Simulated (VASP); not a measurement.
A convergence study with VASP on Mo (bcc): a few settings are varied, all else stays as given below, so the limit is that of these other settings. The cell's lengths are 1 % over those of the tabulated start, so it is off equilibrium.

```
Mo
1.0
   -1.59075     1.59075     1.59075
    1.59075    -1.59075     1.59075
    1.59075     1.59075    -1.59075
Mo
1
Direct
  0.00000   0.00000   0.00000
```

Calculation: PBEsol GGA, VASP's PBE PAW potentials (set 64) (plane waves; VASP). The last row used: ADDGRID = .TRUE., 500 eV cut-off, 18×18×18 Γ-centred mesh, first-order Methfessel-Paxton smearing of 0.10 eV, potentials Mo_sv.

```tsv
setting	E (eV/atom)	pressure (GPa)	plane waves
ADDGRID = unset, ENCUT = 200, PREC = Low	-11.4761	-89.15	116
ADDGRID = unset, ENCUT = 200, PREC = Normal	-11.4769	-89.28	116
ADDGRID = .TRUE., ENCUT = 200, PREC = Normal	-11.4769	-89.32	116
ADDGRID = .TRUE., ENCUT = 200, PREC = Accurate	-11.4876	-89.22	116
ADDGRID = unset, ENCUT = 300, PREC = Low	…	…	201
ADDGRID = unset, ENCUT = 300, PREC = Normal	-11.7542	…	201
ADDGRID = .TRUE., ENCUT = 300, PREC = Normal	-11.7542	-12.52	201
ADDGRID = .TRUE., ENCUT = 300, PREC = Accurate	-11.7539	-12.52	201
ADDGRID = unset, ENCUT = 400, PREC = Low	-11.7461	-12.80	321
ADDGRID = unset, ENCUT = 400, PREC = Normal	-11.7469	-12.97	321
ADDGRID = .TRUE., ENCUT = 400, PREC = Normal	-11.7469	-12.97	321
ADDGRID = .TRUE., ENCUT = 400, PREC = Accurate	-11.7469	-12.97	321
ADDGRID = unset, ENCUT = 500, PREC = Low	-11.7471	-12.03	420
ADDGRID = unset, ENCUT = 500, PREC = Normal	-11.7474	-12.12	420
ADDGRID = .TRUE., ENCUT = 500, PREC = Normal	-11.7474	-12.12	420
ADDGRID = .TRUE., ENCUT = 500, PREC = Accurate	-11.7474	-12.12	420
```

**Question.** Some entries are withheld; supply them.

**Answer.** 
- ADDGRID = unset, ENCUT = 300, PREC = Low, E (eV/atom): -11.7534
- ADDGRID = unset, ENCUT = 300, PREC = Low, pressure (GPa): -12.35
- ADDGRID = unset, ENCUT = 300, PREC = Normal, pressure (GPa): -12.51

Left out are rungs that failed or repeat a setting and relaxations that didn't move; long series are thinned to 24 rows.

The compound is Mo in the bcc structure. The cell was not relaxed at this level.
